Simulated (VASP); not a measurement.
# BeB2 (P-3m1) in VASP: notebook

BeB2 is run at these levels: PBEsol; tasks: relaxation of cell and atoms.

Program: VASP 6.6.1. These are calculated values, not measurements. Logs are shortened: lines on timing, memory, paths and dates and some standing lists are left out, and cuts for length are marked.

## 1. The cell of the first run

The structure is trigonal, space group P-3m1 (No. 164). The conventional cell has a = 2.650 Å, b = 2.650 Å, c = 4.240 Å, α = 90.00°, β = 90.00°, γ = 120.00°. Within 2.5 Å of Be (site symmetry -3m) lie 6 B at 1.86 Å. B (site symmetry 3m) has 3 Be at 1.86 Å within 2.5 Å.

## 2. Relaxation of cell and atoms, PBEsol, target pressure 15 GPa, at which the enthalpy is minimised

Contents of INCAR:

```
PREC     = Accurate       # precision mode
ENCUT    = 600            # plane-wave cutoff, eV
EDIFF    = 1E-7           # SCF threshold, eV
ISMEAR   = -1             # smearing method
SIGMA    = 0.1            # smearing width, eV
LREAL    = F              # projectors in reciprocal space
LASPH    = T              # aspherical terms in the spheres
NELM     = 120            # most SCF steps
ALGO     = Normal         # electronic algorithm
ISIF     = 3              # what is computed and relaxed
LWAVE    = F              # write WAVECAR
LCHARG   = F              # write CHGCAR
GGA      = PS             # functional
IBRION   = 2              # ionic algorithm
NSW      = 80             # ionic steps
EDIFFG   = -0.01          # ionic threshold
PSTRESS  = 150.0        
GGA_COMPAT= F            
NELMIN   = 4
```

Contents of KPOINTS:

```
regular mesh
0
Gamma
  8 8 4
```

Contents of POSCAR:

```
BeB2
1.0
    2.6500000000      0.0000000000      0.0000000000
   -1.3250000000      2.2949673200      0.0000000000
    0.0000000000      0.0000000000      4.2400000000
Be B
1 2
Direct
    0.0000000000      0.0000000000      0.0000000000
    0.3333333333      0.6666666667      0.2500000000
    0.6666666667      0.3333333333      0.7500000000
```

Potentials or basis: VASP PAW PBE potentials, release 64 (Be, B).

The run is started by

```bash
> cat potpaw_PBE.64/Be/POTCAR potpaw_PBE.64/B/POTCAR > POTCAR
> mpirun -np 1 vasp_std > vasp.out
```

OUTCAR:

```text
PREC = Accurate
   ENCUT = 600
   EDIFF = 1E-7
   ISMEAR = -1
   LREAL = F
   LASPH = T
   NELM = 120
   ISIF = 3
   GGA = PS
   IBRION = 2
   NSW = 80
   EDIFFG = -0.01
   PSTRESS = 150.0
   NELMIN = 4

 ion  position               nearest neighbor table
   1  0.000  0.000  0.000-   2 1.86   3 1.86   2 1.86   3 1.86   3 1.86   2 1.86
   2  0.333  0.667  0.250-   1 1.86   1 1.86   1 1.86
   3  0.667  0.333  0.750-   1 1.86   1 1.86   1 1.86

  LATTYP: Found a hexagonal cell.
 ALAT       =     2.6500000000
 C/A-ratio  =     1.6000000000

  Lattice vectors:

 A1 = (   2.6500000000,   0.0000000000,   0.0000000000)
 A2 = (  -1.3250000000,   2.2949673200,   0.0000000000)
 A3 = (   0.0000000000,   0.0000000000,   4.2400000000)

Analysis of symmetry for initial positions (statically):
=====================================================================
 Subroutine PRICEL returns:
 Original cell was already a primitive cell.

 Routine SETGRP: Setting up the symmetry group for a
 hexagonal supercell.

 Subroutine GETGRP returns: Found 12 space group operations
 (whereof 12 operations were pure point group operations)
 out of a pool of 24 trial point group operations.

The static configuration has the point symmetry D_3d.

Analysis of symmetry for dynamics (positions and initial velocities):
=====================================================================
 Subroutine PRICEL returns:
 Original cell was already a primitive cell.

 Routine SETGRP: Setting up the symmetry group for a
 hexagonal supercell.

 Subroutine GETGRP returns: Found 12 space group operations
 (whereof 12 operations were pure point group operations)
 out of a pool of 24 trial point group operations.

The dynamic configuration has the point symmetry D_3d.

 Subroutine INISYM returns: Found 12 space group operations
 (whereof 12 operations are pure point group operations),
 and found     1 'primitive' translations

----------------------------------------------------------------------------------------

                                     Primitive cell

  volume of cell :      25.7863

  direct lattice vectors                    reciprocal lattice vectors
     2.650000000  0.000000000  0.000000000     0.377358491  0.217868026  0.000000000
    -1.325000000  2.294967320  0.000000000     0.000000000  0.435736052  0.000000000
     0.000000000  0.000000000  4.240000000     0.000000000  0.000000000  0.235849057

  length of vectors
     2.650000000  2.650000000  4.240000000     0.435736052  0.435736052  0.235849057

  position of ions in fractional coordinates (direct lattice)
     0.000000000  0.000000000  0.000000000
     0.333333333  0.666666667  0.250000000
     0.666666667  0.333333333  0.750000000

  ion indices of the primitive-cell ions
   primitive index   ion index
                 1           1
                 2           2
                 3           3

----------------------------------------------------------------------------------------

 KPOINTS: regular mesh

Automatic generation of k-mesh.
 Grid dimensions read from file:
 generate k-points for:    8    8    4

 Generating k-lattice:

  Cartesian coordinates                     Fractional coordinates (reciprocal lattice)
     0.047169811  0.027233503  0.000000000     0.125000000  0.000000000  0.000000000
     0.000000000  0.054467007  0.000000000     0.000000000  0.125000000  0.000000000
     0.000000000  0.000000000  0.058962264     0.000000000  0.000000000  0.250000000

  Length of vectors
     0.054467007  0.054467007  0.058962264

  Shift w.r.t. Gamma in fractional coordinates (k-lattice)
     0.000000000  0.000000000  0.000000000

 Subroutine IBZKPT returns following result:
 ===========================================

 Found     35 irreducible k-points:

 Following reciprocal coordinates:
            Coordinates               Weight
  0.000000  0.000000  0.000000      1.000000
  0.125000  0.000000  0.000000      6.000000
  0.250000  0.000000  0.000000      6.000000
  0.375000 -0.000000  0.000000      6.000000
  0.500000  0.000000  0.000000      3.000000
  0.125000  0.125000  0.000000      6.000000
[... 16 lines left out ...]
 -0.125000  0.500000  0.250000     12.000000
  0.250000  0.250000  0.250000     12.000000
 [... further k-points ...]
   k-points           NKPTS =     35   k-points in BZ     NKDIM =     35   number of bands    NBANDS=      8
   number of dos      NEDOS =    301   number of ions     NIONS =      3
   total plane-waves  NPLWV =  20736
   dimension x,y,z NGX =    24 NGY =   24 NGZ =   36
   dimension x,y,z NGXF=    48 NGYF=   48 NGZF=   72
   ions per type =               1   2
   NGX,Y,Z   is equivalent  to a cutoff of  15.06, 15.06, 14.12 a.u.
   NGXF,Y,Z  is equivalent  to a cutoff of  30.11, 30.11, 28.23 a.u.
 SYSTEM =  unknown system
   PREC   = accura    normal or accurate (medium, high low for compatibility)
   ISTART =      0    job   : 0-new  1-cont  2-samecut
   ICHARG =      2    charge: 1-file 2-atom 10-const
   ISPIN  =      1    spin polarized calculation?
   LNONCOLLINEAR =      F non collinear calculations
   LSORBIT =      F    spin-orbit coupling
   LASPH  =      T    aspherical Exc in radial PAW
   ENCUT  =  600.0 eV  44.10 Ry    6.64 a.u.   5.29  5.29  8.47*2*pi/ulx,y,z
   NELM   =    120;   NELMIN=  4; NELMDL= -5     # of ELM steps
   EDIFF  = 0.1E-06   stopping-criterion for ELM
   LREAL  =      F    real-space projection
   EDIFFG = -.1E-01   stopping-criterion for IOM
   NSW    =     80    number of steps for IOM
   IBRION =      2    ionic relax: 0-MD 1-quasi-New 2-CG
   NFREE  =      1    steps in history (QN), initial steepest desc. (CG)
   ISIF   =      3    stress and relaxation
   ISYM   =      2    0-nonsym 1-usesym 2-fastsym
   POTIM  = 0.5000    time-step for ionic-motion
   TEBEG  =    0.0;   TEEND  =   0.0 temperature during run
   PSTRESS=  150.0 pullay stress
   NELECT =       8.0000    total number of electrons
   NUPDOWN=      -1.0000    fix difference up-down
   EMIN   =  10.00;   EMAX   =-10.00  energy-range for DOS
   EFERMI =   0.00;   METHOD = LEGACY
   ISMEAR =    -1;   SIGMA  =   0.10  broadening in eV -4-tet -1-fermi 0-gaus
   EFERMI_NEDOS =   21; number of points for ismear=-14 and -15
   IALGO  =     38    algorithm
   IMIX   =      4    mixing-type and parameters
     AMIX     =   0.40;   BMIX     =  1.00
     AMIX_MAG =   1.60;   BMIX_MAG =  1.00
  volume/ion in A,a.u.               =       8.60        58.00
  Fermi-wavevector in a.u.,A,eV,Ry     =   1.108261  2.094310 16.711255  1.228243
  Thomas-Fermi vector in A             =   2.244786
   LORBIT       =      0    0 simple, 1 ext, 2 COOP (PROOUT), +10 PAW based schemes
   GGA     = PS    functional components
   LHFCALC =     F    Hartree Fock is set to
   AEXX    =    0.0000 exact exchange contribution
   IVDW    =     0    specifies the selected vdW correction
   LEPSILON=     F    determine dielectric tensor
   LRPA    =     F    only Hartree local field effects (RPA)
 conjugate gradient relaxation of ions
 non-spin polarized calculation
  energy-cutoff  :      600.00
  volume of cell :       25.79
 maximum number of plane-waves:       876
 NGX is ok and might be reduce to    24
   NGX = 11   NGY = 11   NGZ = 17

--------------------------------------- Ionic step        1  -------------------------------------------

 number of electron       8.0000000 magnetization

 Free energy of the ion-electron system (eV)
  ---------------------------------------------------
  ext. energy  EPLUGINS =         0.00000000
  ---------------------------------------------------
  free energy    TOTEN  =       -12.63213892 eV

  energy without entropy =      -12.60033535  energy(sigma->0) =      -12.61623714

------------------------ aborting loop because EDIFF is reached ----------------------------------------

  FORCE on cell =-STRESS in cart. coord.  units (eV):
  Direction    XX          YY          ZZ          XY          YZ          ZX
  --------------------------------------------------------------------------------------
  -------------------------------------------------------------------------------------
  Total        0.0537680      0.0537680      0.9230333      0.0000000     -0.0000000      0.0000000
  in kB        3.3407687      3.3407687     57.3508333      0.0000000     -0.0000000      0.0000000
  external PRESSURE =    -128.6558764 kB  Pullay stress =     150.0000000 kB
[... 96 lines left out ...]
  FREE ENERGIE OF THE ION-ELECTRON SYSTEM (eV)
  ---------------------------------------------------
  free  energy   TOTEN  =       -13.8225167376 eV

  energy  without entropy=      -13.7860862286  energy(sigma->0) =      -13.80430148

  enthalpy is  TOTEN    =       -12.2523566453 eV   P V=        1.5701600923

[... ionic steps 4 to 12 ...]

--------------------------------------- Ionic step       13  -------------------------------------------

 number of electron       8.0000000 magnetization

------------------------ aborting loop because EDIFF is reached ----------------------------------------

  FORCE on cell =-STRESS in cart. coord.  units (eV):
  Direction    XX          YY          ZZ          XY          YZ          ZX
  --------------------------------------------------------------------------------------
  -------------------------------------------------------------------------------------
  Total        1.7927176      1.7927176      1.7416195      0.0000000     -0.0000000     -0.0000000
  in kB      150.8901143    150.8901143    146.5892674      0.0000000     -0.0000000     -0.0000000
  external PRESSURE =      -0.5435013 kB  Pullay stress =     150.0000000 kB
[... 63 lines left out ...]
  enthalpy is  TOTEN    =       -14.1800995418 eV   P V=        1.7809146387

--------------------------------------- Ionic step       15  -------------------------------------------

 number of electron       8.0000000 magnetization

 Free energy of the ion-electron system (eV)
  ---------------------------------------------------
  ext. energy  EPLUGINS =         0.00000000
  ---------------------------------------------------
  free energy    TOTEN  =       -15.96127023 eV

  energy without entropy =      -15.94944831  energy(sigma->0) =      -15.95535927

 E-fermi :   9.2051     XC(G=0): -12.2151

 val. band max:        8.6762096500   @ k =   0.2500   0.2500   0.5000
 cond. band min:       9.2312640489   @ k =   0.3750   0.2500   0.2500
 fundamental gap:      0.5550543989
 Fermi energy:         9.2051075438

 k-point     1 :       0.0000    0.0000    0.0000
  band No.  band energies     occupation
      1      -7.9663      2.00000
      2      -1.6338      2.00000
      3      -0.2970      2.00000
      4      17.8388      0.00000
      5      18.1442      0.00000
      6      18.1442      0.00000
      7      19.7194      0.00000
      8      21.0146      0.00000
[... 243 lines left out ...]
 k-point    24 :       0.2500    0.2500    0.2500
  band No.  band energies     occupation
      1      -1.8411      2.00000
      2       2.1990      2.00000
      3       6.0108      2.00000
      4       6.1756      2.00000
      5       7.4830      2.00000
      6      10.6861      0.00000
      7      13.1426      0.00000
      8      16.8556      0.00000

 [... further k-points ...]
[... 5 lines left out ...]
  --------------------------------------------------------------------------------------
  -------------------------------------------------------------------------------------
  Total        1.7843843      1.7843843      1.7745056      0.0000000     -0.0000000      0.0000000
  in kB      150.2712700    150.2712700    149.4393444      0.0000000     -0.0000000      0.0000000
  external PRESSURE =      -0.0060385 kB  Pullay stress =     150.0000000 kB
[... 18 lines left out ...]
  FREE ENERGIE OF THE ION-ELECTRON SYSTEM (eV)
  ---------------------------------------------------
  free  energy   TOTEN  =       -15.9612702343 eV

  energy  without entropy=      -15.9494483119  energy(sigma->0) =      -15.95535927

  enthalpy is  TOTEN    =       -14.1801071418 eV   P V=        1.7811630925

 reached required accuracy - stopping structural energy minimisation
```

It took 2.8 min on 1 thread of Intel Xeon 8259CL, shared host; peak memory 0.16 GiB.

Results:

| Quantity | Value |
| --- | --- |
| Free energy | -15.9613 eV |
| Relaxed volume | 6.34 Å³/atom |
| Relaxed cell | a = 2.226 Å, b = 2.226 Å, c = 4.432 Å, α = 90.00°, β = 90.00°, γ = 120.00° |
| Space group after relaxing (to 0.05 Å) | P-3m1 (No. 164) |
| Energy change on relaxing (the enthalpy is what falls) | -1109.7 meV/atom |
| Ionic steps | 15 |
| Pressure after relaxing | 15.0 GPa |
| Band gap on the k mesh | zero (band 4 reaches 17.84 eV, above the bottom of band 5 at 6.31 eV) |

Stress tensor (GPa, compression positive):
```
15.03  0.00  0.00
 0.00 15.03  0.00
 0.00  0.00 14.94
```

Step by step:
```
step  energy change (eV)  largest force (eV/Å)  pressure (GPa)  volume (Å³)
   1              0.0000                3.0964            2.13        25.79
   2             -1.1332                4.3259            0.67        23.29
   3             -1.1904                6.4253          100.21        16.77
   4             -2.2692                3.5462            8.59        20.81
   5             -2.7539                0.4744           33.83        18.72
   6             -2.3564                5.5821           39.86        19.39
   7             -2.8978                1.8004           32.78        18.96
   8             -3.3752                0.2960           -4.73        21.17
   9             -3.3533                0.7101            1.97        20.67
  10             -3.3576                0.3796            6.64        19.60
  11             -3.3711                0.2178            5.92        19.72
  12             -3.2836                0.2338           20.98        18.63
  13             -3.3300                0.0560           14.95        19.04
  14             -3.3289                0.0159           15.01        19.02
  15             -3.3291                0.0013           15.00        19.02
```

Final structure:
```
Be B
1.0
     2.22631    0.00000    0.00000
    -1.11316    1.92804    0.00000
     0.00000    0.00000    4.43221
Be B
1 2
Direct
  0.00000 0.00000 0.00000
  0.33333 0.66667 0.35133
  0.66667 0.33333 0.64867
```

Caveat: the k points lie up to 0.41 Å⁻¹ apart in the final cell; the cell is relaxed towards a set pressure, so the enthalpy falls and the energy may rise; the volume moved by over 15 % at a fixed basis, so the end points are rough; the PAW data sets were made with another functional, which shifts forces and pressure a little.

## 3. Relaxation of cell and atoms, PBEsol, target pressure 30 GPa, at which the enthalpy is minimised

Contents of INCAR:

```
PREC = Accurate ; ENCUT = 600
EDIFF = 1E-7 ; ISMEAR = -1
SIGMA = 0.1 ; LREAL = False
LASPH = True ; NELM = 120
ALGO = Normal ; ISIF = 3
LWAVE = False ; LCHARG = False
GGA = PS ; IBRION = 2
NSW = 80 ; EDIFFG = -0.01
PSTRESS = 300.0 ; GGA_COMPAT = False
NELMIN = 4
```

KPOINTS is that of step 2.

POSCAR is that of step 2.

Potentials or basis: VASP PAW PBE potentials, release 64 (Be, B).

The run is started by

```bash
> cat potpaw_PBE.64/Be/POTCAR potpaw_PBE.64/B/POTCAR > POTCAR
> mpirun -np 1 vasp_std > vasp.out
```

Run time: 3.6 min. Hardware: 1 thread of Intel Xeon 8259CL, shared host; peak memory 0.16 GiB.

It converged, with:

* Free energy: -15.8125 eV
* Relaxed volume: 5.98 Å³/atom
* Relaxed cell: a = 2.178 Å, b = 2.178 Å, c = 4.371 Å, α = 90.00°, β = 90.00°, γ = 120.00°
* Space group after relaxing (to 0.05 Å): P-3m1 (No. 164)
* Energy change on relaxing (the enthalpy is what falls): -1060.1 meV/atom
* Ionic steps: 24
* Pressure after relaxing: 30.0 GPa
* Largest force after relaxing: 0.005 eV/Å
* Band gap on the k mesh: zero (band 4 reaches 18.73 eV, above the bottom of band 5 at 6.98 eV)

Forces on the atoms (eV/Å):
```
Be   0.000  0.000  0.000
B    0.000  0.000  0.005
B    0.000  0.000 -0.005
```

Stress tensor (GPa, compression positive):
```
30.07  0.00  0.00
 0.00 30.07  0.00
 0.00  0.00 29.90
```

Step by step:
| step | energy change (eV) | largest force (eV/Å) | pressure (GPa) | volume (Å³) |
| --- | --- | --- | --- | --- |
| 1 | 0.0000 | 3.0964 | 2.13 | 25.79 |
| 2 | -0.9512 | 5.4287 | 23.29 | 20.60 |
| 3 | 14.2367 | 25.5631 | 755.37 | 9.27 |
| 4 | 0.0094 | 6.4972 | 49.10 | 19.18 |
| 5 | 0.1211 | 5.8835 | 139.42 | 14.58 |
| 6 | -0.0476 | 3.9914 | 151.41 | 14.19 |
| 7 | -0.0503 | 2.5476 | 162.58 | 13.92 |
| 8 | -0.4769 | 2.2507 | 146.34 | 14.25 |
| 9 | -1.5405 | 1.5237 | 104.86 | 15.26 |
| 10 | -2.8727 | 0.3786 | 45.75 | 17.41 |
| 11 | -3.2769 | 0.4995 | -12.77 | 22.20 |
| 12 | -3.2840 | 0.2735 | 18.74 | 19.00 |
| 13 | -3.2419 | 0.2199 | 22.51 | 18.74 |
| 14 | -3.2226 | 0.1963 | 24.10 | 18.64 |
| 15 | -3.2303 | 0.2028 | 24.54 | 18.56 |
| 16 | -3.2327 | 0.1441 | 26.06 | 18.31 |
| 17 | -3.1233 | 0.1951 | 30.13 | 17.80 |
| 18 | -3.2077 | 0.0124 | 27.54 | 18.10 |
| 19 | -3.2056 | 0.0047 | 27.63 | 18.09 |
| 20 | -3.1920 | 0.0188 | 28.94 | 18.02 |
| 21 | -3.1805 | 0.0303 | 30.02 | 17.95 |
| 22 | -3.1797 | 0.0311 | 30.09 | 17.95 |
| 23 | -3.1801 | 0.0113 | 30.05 | 17.95 |
| 24 | -3.1804 | 0.0053 | 30.02 | 17.95 |

Final structure:
```
Be B
1.0
     2.17784    0.00000    0.00000
    -1.08892    1.88606    0.00000
     0.00000    0.00000    4.37051
Be B
1 2
Direct
  0.00000 0.00000 0.00000
  0.33333 0.66667 0.34997
  0.66667 0.33333 0.65002
```

Levels at points of the mesh, in eV from the Fermi level:
```csv
k point,band 1,band 2,band 3,band 4,band 5,band 6,band 7,band 8
"(0.00, 0.00, 0.00)",-17.70,-11.28,-9.88,8.93,9.65,9.65,10.63,12.54
"(0.50, 0.00, 0.00)",-9.80,-9.44,-5.04,-1.83,-1.78,3.39,3.61,10.52
"(0.00, 0.00, 0.50)",-17.33,-13.72,-5.97,2.04,9.68,9.68,12.78,12.78
"(0.50, 0.00, 0.50)",-9.85,-8.74,-6.66,-3.66,3.30,4.07,4.70,8.27
```

Caveat: the k points lie up to 0.42 Å⁻¹ apart in the final cell; the cell is relaxed towards a set pressure, so the enthalpy falls and the energy may rise; the volume moved by over 15 % at a fixed basis, so the end points are rough; the PAW data sets were made with another functional, which shifts forces and pressure a little.

[end of part 1 of 2]
